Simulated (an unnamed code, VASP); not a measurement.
**AlGaN2 (GaN/AlN(10-10) interface): VASP beside the unnamed code**

One calculation is typed for both programs; each brings its own data sets. How far apart do they land? Of the first pair: The structure shown is the start of the unnamed-code relaxation below; VASP solves that cell, so the two are compared at the walk's first step.

Main program and level: unnamed code; plane waves, with VASP 6.6.1 beside it; PBE.

### Step 1. The structure

The cell holds 40 atoms: 10 Ga, 20 N and 10 Al. Cell: a = 3.189 Å, b = 5.185 Å, c = 27.390 Å, α = 90.0°, β = 90.0°, γ = 90.0°. The structure's axis is c.

Structure file:

```xyz
40
Lattice="3.1890 0.0000 0.0000 0.0000 5.1850 0.0000 0.0000 0.0000 27.3905" Properties=species:S:1:pos:R:3 pbc="T T T"
Ga    0.0000    5.1817    0.0000
Ga    1.5945    2.5892    0.9392
Ga    1.5945    5.1817    2.8042
Ga    0.0000    2.5892    3.7434
Ga    0.0000    5.1817    5.6084
Ga    1.5945    2.5892    6.5477
Ga    1.5945    5.1817    8.4126
Ga    0.0000    2.5892    9.3519
Ga    0.0000    5.1817   11.2169
Ga    1.5945    2.5892   12.1561
N     0.0000    1.9580   27.3844
N     1.5945    4.5505    0.9453
N     1.5945    1.9580    2.7982
N     0.0000    4.5505    3.7495
N     0.0000    1.9580    5.6024
N     1.5945    4.5505    6.5537
N     1.5945    1.9580    8.4066
N     0.0000    4.5505    9.3579
N     0.0000    1.9580   11.2108
N     1.5945    4.5505   12.1621
N     1.5945    1.9676   13.9900
N     0.0000    4.5601   14.8487
N     0.0000    1.9676   16.6637
N     1.5945    4.5601   17.5225
N     1.5945    1.9676   19.3375
N     0.0000    4.5601   20.1963
N     0.0000    1.9676   22.0113
N     1.5945    4.5601   22.8701
N     1.5945    1.9676   24.6851
N     0.0000    4.5601   25.5438
Al    1.5945    0.0131   13.9778
Al    0.0000    2.6056   14.8608
Al    0.0000    0.0131   16.6516
Al    1.5945    2.6056   17.5346
Al    1.5945    0.0131   19.3254
Al    0.0000    2.6056   20.2084
Al    0.0000    0.0131   21.9992
Al    1.5945    2.6056   22.8822
Al    1.5945    0.0131   24.6730
Al    0.0000    2.6056   25.5560
```

### Step 2. The unnamed code: relaxation, PBE

The unnamed code runs on its default PAW (the set named soft_2) files.

The two programs are compared at the cell with which this relaxation starts, whose forces are those of its first step.

input.yaml

```yaml
crystal:
  lattice:
    - [3.189, 0.0, 0.0]
    - [0.0, 5.185, 0.0]
    - [0.0, 0.0, 27.3904736196]
  atoms:
    - { symbol: Ga, position: [0.0, 0.99936316, 0.0] }
    - { symbol: "N", position: [0.0, 0.37763684, -0.0002213212] }
    - { symbol: Ga, position: [0.5, 0.49936316, 0.0342902088] }
    - { symbol: "N", position: [0.5, 0.87763684, 0.03451153] }
    - { symbol: Ga, position: [0.5, 0.99936316, 0.1023791876] }
    - { symbol: "N", position: [0.5, 0.37763684, 0.1021578664] }
    - { symbol: Ga, position: [0.0, 0.49936316, 0.1366693964] }
    - { symbol: "N", position: [0.0, 0.87763684, 0.1368907176] }
    - { symbol: Ga, position: [0.0, 0.99936316, 0.2047583751] }
    - { symbol: "N", position: [0.0, 0.37763684, 0.2045370539] }
    - { symbol: Ga, position: [0.5, 0.49936316, 0.239048584] }
    - { symbol: "N", position: [0.5, 0.87763684, 0.2392699052] }
    - { symbol: Ga, position: [0.5, 0.99936316, 0.3071375627] }
    - { symbol: "N", position: [0.5, 0.37763684, 0.3069162415] }
    - { symbol: Ga, position: [0.0, 0.49936316, 0.3414277715] }
    - { symbol: "N", position: [0.0, 0.87763684, 0.3416490927] }
    - { symbol: Ga, position: [0.0, 0.99936316, 0.4095167503] }
    - { symbol: "N", position: [0.0, 0.37763684, 0.4092954291] }
    - { symbol: Ga, position: [0.5, 0.49936316, 0.4438069591] }
    - { symbol: "N", position: [0.5, 0.87763684, 0.4440282803] }
    - { symbol: Al, position: [0.5, 0.00251815, 0.510317679] }
    - { symbol: "N", position: [0.5, 0.37948185, 0.5107599964] }
    - { symbol: Al, position: [0.0, 0.50251815, 0.5425536768] }
    - { symbol: "N", position: [0.0, 0.87948185, 0.5421113595] }
    - { symbol: Al, position: [0.0, 0.00251815, 0.6079352213] }
    - { symbol: "N", position: [0.0, 0.37948185, 0.6083775387] }
    - { symbol: Al, position: [0.5, 0.50251815, 0.6401712191] }
    - { symbol: "N", position: [0.5, 0.87948185, 0.6397289017] }
    - { symbol: Al, position: [0.5, 0.00251815, 0.7055527636] }
    - { symbol: "N", position: [0.5, 0.37948185, 0.7059950809] }
    - { symbol: Al, position: [0.0, 0.50251815, 0.7377887614] }
    - { symbol: "N", position: [0.0, 0.87948185, 0.737346444] }
    - { symbol: Al, position: [0.0, 0.00251815, 0.8031703059] }
    - { symbol: "N", position: [0.0, 0.37948185, 0.8036126232] }
    - { symbol: Al, position: [0.5, 0.50251815, 0.8354063036] }
    - { symbol: "N", position: [0.5, 0.87948185, 0.8349639863] }
    - { symbol: Al, position: [0.5, 0.00251815, 0.9007878482] }
    - { symbol: "N", position: [0.5, 0.37948185, 0.9012301655] }
    - { symbol: Al, position: [0.0, 0.50251815, 0.9330238459] }
    - { symbol: "N", position: [0.0, 0.87948185, 0.9325815286] }
hamiltonian:
  xc: pbe
kpoints:
  mp_grid: { grid: [10, 6, 1] }
scf:
  occupations: { method: fermi_dirac, width: 0.01 }
  convergence: { dr2_threshold: 1.0e-09 }
output:
  eigenvalues: true
  write_potential: true
  write_density: true
  volumetric_format: npy
  elf: true
relax:
  cell: { fix: [a, b, alpha, beta, gamma] }
  f_tol: 0.01
  max_steps: 40
checkpoint:
  write: pbe.run
  compress: false
  write_wavefunctions: false
```

On the command line:

```console
dft run input.yaml --threads 4 --pin off --max-ram 8192MiB --backend cpu --events-out ev --progress --plain --runs-dir out
```

Numbers of over 12 decimals in the logs are rounded to 6 here.

What it wrote:

```text
Engine: dft, aarch64-unknown-linux-gnu
Pseudopotentials: kind: paw
Pseudopotential: Ga, paw, valence charge 13, recommended cutoff 420 eV (normal), Ga.paw
Pseudopotential: N, paw, valence charge 5, recommended cutoff 420 eV (normal), N.paw
Pseudopotential: Al, paw, valence charge 3, recommended cutoff 420 eV (normal), Al.paw
Functional definition: PBE
  parameter kappa = 0.804
  parameter beta = 0.066725
  exchange = pbe_x(kappa = kappa, mu = beta*pi^2/3)
  correlation = pbe_c(beta = beta)
Crystal: 40 atoms, lattice volume = 452.901 Å³
Basis set: ecut = 420 eV, 8853 PW (Γ), exchange–correlation on 48×72×384 points (8 copies of the dense FFT grid, shifted against one another)
Bands: 170, of which v1, the nominal top of the filled ones, is band 130 counted from 1 (129 counted from 0)
Symmetry: 2 space group operations
Space group: Pm (ITA 6), of the structure as read, at distance tolerance 7.7e-5 Å
k-points: 24 of 60 (time reversal used)
Non-local potential: Ga, projectors of the file, l = 0: 2, l = 1: 2, l = 2: 3, l = 3: 1
Non-local potential: N, projectors of the file, l = 0: 2, l = 1: 2, l = 2: 1
Non-local potential: Al, projectors of the file, l = 0: 2, l = 1: 2, l = 2: 1
PAW form: soft (Blöchl's): semilocal exchange-correlation on the pseudo side does not see the compensation charge
PAW one-centre angular grid: Ga, 590 points (default); XC on 64 Gauss nodes
PAW one-centre angular grid: N, 110 points (default); XC on 64 Gauss nodes
PAW one-centre angular grid: Al, 110 points (default); XC on 64 Gauss nodes
Initial density: superposition of atomic densities (neutral atoms: chi_scale 0, normalization atom), corrected by the library's trained network
Initial wavefunctions: pseudopotential atomic-orbital guess
Functional: x = pbe(κ = 0.804, μ = 0.219515), c = pbe(β = 0.066725)
SCF iter   1: F=—  HF=-50921.286183 eV  |F-HF|=—  |Δ(HF+E_count)|=         —  Δρ=9.65e-4  dr2=2.93e-2  ethr=1.77e-3  ⟨swp⟩=6.0  Hψ=16147  notcnv=0  defer=272
preconditioner: auto → Resta (q_TF=auto, 2.487 Å⁻¹)  ε∞=4.3  [insulator: Δε(μ)=2.200 eV  Ē_g=15.404 eV  σ=0.010 eV  W_gap=1.00  n_scr=122 (ndim 8)  ℏωp=28.1 eV  f_vac=0.000  D(μ)=0.00/eV (n_scr^D=0)  ε∞_Penn≈4.3]
SCF iter   2: F=—  HF=-50921.286397 eV  |F-HF|=—  |Δ(HF+E_count)|=   2.14e-4  Δρ=6.47e-4  dr2=2.01e-2  ethr=1.13e-5  ⟨swp⟩=2.1  Hψ=7812  notcnv=0  defer=786
SCF iter   3: F=—  HF=-50921.284607 eV  |F-HF|=—  |Δ(HF+E_count)|=   1.79e-3  Δρ=3.79e-4  dr2=4.57e-3  ethr=7.73e-6  ⟨swp⟩=3.0  Hψ=4711  notcnv=0  defer=786
SCF iter   4: F=—  HF=-50921.283236 eV  |F-HF|=—  |Δ(HF+E_count)|=   1.37e-3  Δρ=2.51e-4  dr2=7.74e-4  ethr=1.76e-6  ⟨swp⟩=2.7  Hψ=6232  notcnv=0  defer=786
SCF iter   5: F=—  HF=-50921.283320 eV  |F-HF|=—  |Δ(HF+E_count)|=   8.34e-5  Δρ=1.11e-4  dr2=1.09e-4  ethr=2.98e-7  ⟨swp⟩=2.1  Hψ=5236  notcnv=0  defer=782
SCF iter   6: F=—  HF=-50921.283305 eV  |F-HF|=—  |Δ(HF+E_count)|=   1.45e-5  Δρ=3.57e-5  dr2=1.43e-5  ethr=4.20e-8  ⟨swp⟩=2.0  Hψ=4992  notcnv=0  defer=782
SCF iter   7: F=—  HF=-50921.282333 eV  |F-HF|=—  |Δ(HF+E_count)|=   9.72e-4  Δρ=1.27e-5  dr2=6.70e-7  ethr=5.49e-9  ⟨swp⟩=2.0  Hψ=6941  notcnv=0  defer=782
SCF iter   8: F=—  HF=-50921.282333 eV  |F-HF|=—  |Δ(HF+E_count)|=   7.28e-8  Δρ=6.70e-6  dr2=1.41e-7  ethr=2.58e-10  ⟨swp⟩=2.0  Hψ=6409  notcnv=0  defer=782
SCF iter   9: F=—  HF=-50921.282333 eV  |F-HF|=—  |Δ(HF+E_count)|=   1.04e-7  Δρ=2.01e-6  dr2=1.68e-8  ethr=5.41e-11  ⟨swp⟩=2.0  Hψ=6417  notcnv=0  defer=782
SCF iter  10: F=—  HF=-50921.282333 eV  |F-HF|=—  |Δ(HF+E_count)|=   2.28e-9  Δρ=5.40e-7  dr2=1.61e-9  ethr=6.44e-12  ⟨swp⟩=2.0  Hψ=6341  notcnv=0  defer=782
SCF iter  11: F=-50921.282333 eV  HF=-50921.282333 eV  |F-HF|=5.82e-11  |Δ(HF+E_count)|=  7.86e-10  Δρ=1.76e-7  dr2=1.88e-10  ethr=1.00e-12  ⟨swp⟩=15.0  Hψ=25518  notcnv=0
SCF 1 converged in 11 iterations: F = -50921.282333 eV  dr2 = 1.88e-10
  greatest PAW one-centre occupation: 0.995 electrons in one spin orbital (limit 2), on the Ga atom at site 18 (counted from 0), in its partial waves of l = 2
relax step   1: F+E_penalty+E_count = -50921.28233294 eV  Δ(F+E_penalty+E_count) = +0.000e0 eV  max|allowed force component| = 5.997e-1 eV/Å  Δτ_max = 0.0000 Å  P = -1.880 GPa  Ω = 452.901 Å³  fix = [a, b, alpha, beta, gamma]  reactions: a -2.078, b -3.567 GPa; alpha +0.007 GPa/rad  (11 SCF iters, accepted)
Crystal: 40 atoms, lattice volume = 452.877 Å³
Initial density: handed on by an earlier stage of this run
Initial wavefunctions: those handed on with the density
iter 1 solved again at ethr=9.04e-6 eV; its pass at ethr=3.10e-3 eV (dr2=2.35e-2 eV) is discarded
SCF iter   1: F=—  HF=-50921.324818 eV  |F-HF|=—  |Δ(HF+E_count)|=         —  Δρ=3.03e-3  dr2=2.43e-2  ethr=9.04e-6  ⟨swp⟩=5.3  Hψ=15078  notcnv=0  defer=2
[...]
k-point 1: bands = [... 126 lower, 7.8859, 8.0566, 8.0594, 8.2289, 11.0820, 11.6668, 12.0481, 12.5960, ... 36 higher]
  k-point 2: bands = [... 126 lower, 7.5863, 7.8308, 7.8637, 8.0267, 12.0169, 12.3836, 12.4058, 12.6078, ... 36 higher]
  k-point 23: bands = [... 126 lower, 6.7804, 6.7804, 6.8259, 6.8259, 12.7798, 12.7798, 12.8096, 12.8096, ... 36 higher]
--- Relaxed structure (5 steps of the walk, 5 accepted, 1 SCFs on fresh bases) ---
  F+E_penalty+E_count = -50921.32970839 eV   max|allowed force component| = 1.672e-3 eV/Å   (the final SCF, on the basis selected at the relaxed cell)
  cell:  # Å, volume = 452.8030 Å³
    - [3.189, 0, 0]
    - [0, 5.185, 0]
    - [0, 0, 27.384575]
  atoms:
    - { symbol: Ga, position: [0, 1.003114, -0.000131907] }
    - { symbol: N, position: [0, 0.383742, -0.00106379] }
    - { symbol: Ga, position: [0.500000, 0.503185, 0.033975] }
    - { symbol: N, position: [0.500000, 0.882520, 0.034517] }
    - { symbol: Ga, position: [0.500000, 1.004365, 0.102328] }
    - { symbol: N, position: [0.500000, 0.382666, 0.101921] }
    - { symbol: Ga, position: [0, 0.504378, 0.136459] }
    - { symbol: N, position: [0, 0.882645, 0.136823] }
    - { symbol: Ga, position: [0, 1.004375, 0.204694] }
    - { symbol: N, position: [0, 0.382663, 0.204353] }
    - { symbol: Ga, position: [0.500000, 0.504375, 0.238881] }
    - { symbol: N, position: [0.500000, 0.882663, 0.239222] }
    - { symbol: Ga, position: [0.500000, 1.004378, 0.307115] }
    - { symbol: N, position: [0.500000, 0.382645, 0.306751] }
    - { symbol: Ga, position: [0, 0.504363, 0.341246] }
    - { symbol: N, position: [0, 0.882666, 0.341653] }
    - { symbol: Ga, position: [0.0, 1.003182, 0.409599] }
    - { symbol: N, position: [0, 0.382520, 0.409058] }
    - { symbol: Ga, position: [0.500000, 0.503110, 0.443706] }
    - { symbol: N, position: [0.500000, 0.883742, 0.444638] }
    - { symbol: Al, position: [0.500000, -0.000575676, 0.510452] }
    - { symbol: N, position: [0.500000, 0.373306, 0.511708] }
    - { symbol: Al, position: [0, 0.498777, 0.542801] }
    - { symbol: N, position: [0, 0.874375, 0.542033] }
    - { symbol: Al, position: [0, -0.00254294, 0.607947] }
    - { symbol: N, position: [0, 0.374380, 0.608567] }
    - { symbol: Al, position: [0.500000, 0.497409, 0.640333] }
    - { symbol: N, position: [0.500000, 0.874394, 0.639763] }
    - { symbol: Al, position: [0.500000, -0.0025654, 0.705620] }
    - { symbol: N, position: [0.500000, 0.374384, 0.706166] }
    - { symbol: Al, position: [0, 0.497435, 0.737955] }
    - { symbol: N, position: [0.0, 0.874385, 0.737409] }
    - { symbol: Al, position: [0.0, -0.00259003, 0.803242] }
    - { symbol: N, position: [0.0, 0.374395, 0.803811] }
    - { symbol: Al, position: [0.500000, 0.497461, 0.835627] }
    - { symbol: N, position: [0.500000, 0.874382, 0.835007] }
    - { symbol: Al, position: [0.500000, -0.0012189, 0.900773] }
    - { symbol: N, position: [0.500000, 0.374376, 0.901541] }
    - { symbol: Al, position: [0.0, 0.499428, 0.933122] }
    - { symbol: N, position: [0, 0.873307, 0.931866] }
```

Wall time 8.1 min (4 threads of Arm Neoverse V2, shared host); peak memory 2.6 GiB.

Reading the cycles: dr2 is the Hartree energy of the density residual (eV), the measure of convergence; HF is the Harris–Foulkes estimate of the energy, which meets the free energy F at convergence.

### Step 3. VASP: single point, PBE, start cell, pair 1

The same cell, functional, mesh and smearing now go to VASP, with its own data sets.

Lines of VASP's logs that name or quote its potential files are left out.

INCAR

```
SYSTEM = AlGaN2
PREC = Accurate
ENCUT = 520
EDIFF = 1E-06
NELM = 120
ISMEAR = -1
SIGMA = 0.01
LREAL = Auto
ALGO = Normal
GGA = PE
NBANDS = 160
LORBIT = 11
LWAVE = .FALSE.
LCHARG = .FALSE.
ISIF = 2
LASPH = .TRUE.
GGA_COMPAT = .FALSE.
EFERMI = MIDGAP
KPAR = 4
```

POSCAR

```
AlGaN2
1.0
    3.1890000000      0.0000000000      0.0000000000
    0.0000000000      5.1850000000      0.0000000000
    0.0000000000      0.0000000000     27.3904740000
Ga N Al
10 20 10
Direct
    0.0000000000      0.9993631630      0.0000000000
    0.5000000000      0.4993631630      0.0342902061
    0.5000000000      0.9993631630      0.1023791702
    0.0000000000      0.4993631630      0.1366693764
    0.0000000000      0.9993631630      0.2047583769
    0.5000000000      0.4993631630      0.2390485831
    0.5000000000      0.9993631630      0.3071375472
    0.0000000000      0.4993631630      0.3414277533
    0.0000000000      0.9993631630      0.4095167539
    0.5000000000      0.4993631630      0.4438069600
    0.0000000000      0.3776368370      0.9997786822
    0.5000000000      0.8776368370      0.0345115240
    0.5000000000      0.3776368370      0.1021578524
    0.0000000000      0.8776368370      0.1368907307
    0.0000000000      0.3776368370      0.2045370591
    0.5000000000      0.8776368370      0.2392699009
    0.5000000000      0.3776368370      0.3069162293
    0.0000000000      0.8776368370      0.3416490711
    0.0000000000      0.3776368370      0.4092954361
    0.5000000000      0.8776368370      0.4440282779
    0.5000000000      0.3794817743      0.5107599817
    0.0000000000      0.8794817743      0.5421113559
    0.0000000000      0.3794817743      0.6083775330
    0.5000000000      0.8794817743      0.6397289072
    0.5000000000      0.3794817743      0.7059950843
    0.0000000000      0.8794817743      0.7373464220
    0.0000000000      0.3794817743      0.8036125990
    0.5000000000      0.8794817743      0.8349639732
    0.5000000000      0.3794817743      0.9012301503
    0.0000000000      0.8794817743      0.9325815245
    0.5000000000      0.0025182257      0.5103176747
    0.0000000000      0.5025182257      0.5425536630
    0.0000000000      0.0025182257      0.6079352259
    0.5000000000      0.5025182257      0.6401712143
    0.5000000000      0.0025182257      0.7055527407
    0.0000000000      0.5025182257      0.7377887655
    0.0000000000      0.0025182257      0.8031702920
    0.5000000000      0.5025182257      0.8354062803
    0.5000000000      0.0025182257      0.9007878432
    0.0000000000      0.5025182257      0.9330238316
```

KPOINTS

```
Automatic mesh
0
Gamma
10 6 1
0 0 0
```

The projector-augmented-wave data sets are Ga_d, N and Al (PBE family, release 64).

On the command line:

```console
mpirun -np 4 vasp_std
```

What it wrote:

```text
[banner, memory and clock lines left out]
running    4 mpi-ranks, on    1 nodes
[...]
LDA part: xc-table for (Slater+PW92), standard interpolation
 POSCAR, INCAR and KPOINTS ok, starting setup
[...]
entering main loop
       N       E                     dE             d eps       ncg     rms          rms(c)
DAV:   1     0.393479218995E+04    0.39348E+04   -0.99053E+04  8624   0.244E+03
DAV:   2     0.884339248431E+03   -0.30505E+04   -0.28243E+04  7704   0.763E+02
DAV:   3    -0.173939951296E+03   -0.10583E+04   -0.98969E+03 10224   0.281E+02
DAV:   4    -0.301609721296E+03   -0.12767E+03   -0.12538E+03  9448   0.106E+02
[...]
DAV:  16    -0.270083221451E+03    0.71927E-05   -0.33996E-05 12192   0.564E-02    0.107E-02
DAV:  17    -0.270083221758E+03   -0.30629E-06   -0.27810E-05 11192   0.287E-02    0.403E-03
DAV:  18    -0.270083222170E+03   -0.41213E-06   -0.38848E-06  6696   0.111E-02
   1 F= -.27008322E+03 E0= -.27008322E+03  d E =0.000000E+00
```

From OUTCAR (step 3):

```text
  Total       -6.2388244    -10.3736694     -0.2935883      0.0000000     -0.0157563      0.0000000
  in kB      -22.0704159    -36.6978107     -1.0385957      0.0000000     -0.0557395      0.0000000
  external PRESSURE =     -19.9356075 kB  Pullay stress =       0.0000000 kB

 POSITION                                       TOTAL-FORCE (eV/Angst)
 -----------------------------------------------------------------------------------
      0.00000      5.18170      0.00000         0.000000      0.088625      0.316574
      1.59450      2.58920      0.93922         0.000000     -0.061880      0.069206
      1.59450      5.18170      2.80421         0.000000      0.014525      0.015039
      0.00000      2.58920      3.74344         0.000000     -0.008015     -0.004653
      0.00000      5.18170      5.60843         0.000000      0.002804      0.001593
      1.59450      2.58920      6.54765         0.000000      0.000457     -0.001482
      1.59450      5.18170      8.41264         0.000000     -0.004891      0.003898
      0.00000      2.58920      9.35187         0.000000      0.008749     -0.012552
      0.00000      5.18170     11.21686         0.000000     -0.053903     -0.096342
      1.59450      2.58920     12.15608         0.000000      0.110081     -0.446181
      0.00000      1.95805     27.38441         0.000000      0.365490     -0.543210
      1.59450      4.55055      0.94529         0.000000      0.026090      0.011330
      1.59450      1.95805      2.79815         0.000000      0.009430      0.008979
      0.00000      4.55055      3.74950         0.000000      0.000327     -0.009314
[...]
-----------------------------------------------------------------------------------
    total drift:                                0.000000     -0.010385     -0.004295

  FREE ENERGIE OF THE ION-ELECTRON SYSTEM (eV)
  ---------------------------------------------------
  free  energy   TOTEN  =      -270.0832221699 eV

  energy  without entropy=     -270.0832221699  energy(sigma->0) =     -270.08322217

[... 3 further parts left out ...]
[key lines of the parts left out:]
E-fermi :   6.8253
```

The run ends at a pressure of -1.99 GPa, with forces up to 0.73 eV/Å.

### Step 4. Differences

Known differences besides the potentials themselves: the cutoff is 420 eV in the unnamed code and 520 eV in VASP (PREC = Accurate, projectors in real space). Total energies have different zeros and are not compared.

Forces on 7 of the 40 atoms, those with the largest forces and the largest differences (eV/Å; atoms numbered as in POSCAR):

```tsv
atom	unnamed code x, y, z	VASP x, y, z
Ga1	0.000, 0.087, 0.318	0.000, 0.089, 0.317
Ga10	0.000, 0.111, -0.448	0.000, 0.110, -0.446
N11	0.000, 0.359, -0.525	0.000, 0.365, -0.543
N20	0.000, 0.340, 0.415	0.000, 0.346, 0.434
N21	0.000, -0.384, 0.600	0.000, -0.389, 0.615
N30	0.000, -0.353, -0.471	0.000, -0.359, -0.488
Al40	0.000, -0.083, 0.403	0.000, -0.086, 0.404
```

The forces differ by 3.4 meV/Å r.m.s., which is 2.5 % of the r.m.s. force of 0.138 eV/Å (both taken over all components).

### Step 5. The unnamed code: relaxation, PBE

This run makes the geometry at which the two programs are then compared.

The structure compared here is the end of the unnamed-code relaxation.

This is the run of step 2 again, met here at its other cell.

(Part 1 of 2 ends here.)

[Lines on the potential files, build, host, timing and source positions are cut from VASP's logs without a mark.]

[Logs are printed without paths, hosts, clocks, repeated set-up lines and the standing remarks that a program may print on its own settings, such as how far it seeks lower states.]

[Hosts, paths, dates, database ids (printed as entryN), source tags and the programs' standing remarks are cut or masked in the printed files.]

[VASP runs that did not converge can be left out without a line of their own.]
